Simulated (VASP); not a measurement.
OSZICAR of a VASP run on PbF$_{2}$ (fluorite):

**OSZICAR**
```
       N       E                     dE             d eps       ncg     rms          rms(c)
DAV:   1     0.325997089167E+03    0.32600E+03   -0.16360E+04  1080   0.199E+03
DAV:   2     0.174157992171E+02   -0.30858E+03   -0.29787E+03  1198   0.481E+02
DAV:   3    -0.152058071930E+02   -0.32622E+02   -0.32218E+02  1280   0.168E+02
DAV:   4    -0.162490504323E+02   -0.10432E+01   -0.10418E+01  1186   0.301E+01
DAV:   5    -0.162788720340E+02   -0.29822E-01   -0.29820E-01  1224   0.533E+00    0.799E+00
DAV:   6    -0.143492485950E+02    0.19296E+01   -0.10276E+01  1380   0.271E+01    0.270E+00
DAV:   7    -0.143438088361E+02    0.54398E-02   -0.44697E-01  1090   0.468E+00    0.155E+00
DAV:   8    -0.143403540455E+02    0.34548E-02   -0.99982E-02  1084   0.400E+00    0.488E-01
DAV:   9    -0.143379281357E+02    0.24259E-02   -0.18913E-02  1208   0.109E+00    0.101E-01
DAV:  10    -0.143390833537E+02   -0.11552E-02   -0.14021E-03  1080   0.377E-01    0.251E-02
DAV:  11    -0.143390834539E+02   -0.10015E-06   -0.90514E-05  1182   0.901E-02    0.920E-03
DAV:  12    -0.143390928935E+02   -0.94396E-05   -0.23164E-05  1160   0.480E-02    0.682E-03
DAV:  13    -0.143390921828E+02    0.71069E-06   -0.56435E-06  1250   0.279E-02    0.829E-04
DAV:  14    -0.143390922318E+02   -0.48984E-07   -0.36259E-07  1094   0.564E-03
   1 F= -.14339092E+02 E0= -.14339092E+02  d E =-.143391E+02
```

**Question.** Which electronic solver shows in the log?

**Answer.** It is blocked Davidson (ALGO = Normal, or the opening steps of other solvers). The INCAR had ALGO = Normal.

**Question.** Can the final energy be trusted as converged?

**Answer.** The calculation finished and met its thresholds. It stopped with EDIFF = 1E-7, NELM = 100, NSW = 30 and EDIFFG = -0.01 after 1 ionic step (PBE GGA, plane waves, VASP's PBE PAW potentials (set 64)).

The compound is PbF2 in the fluorite structure, the β form. This cell was strained or had an atom moved on purpose.
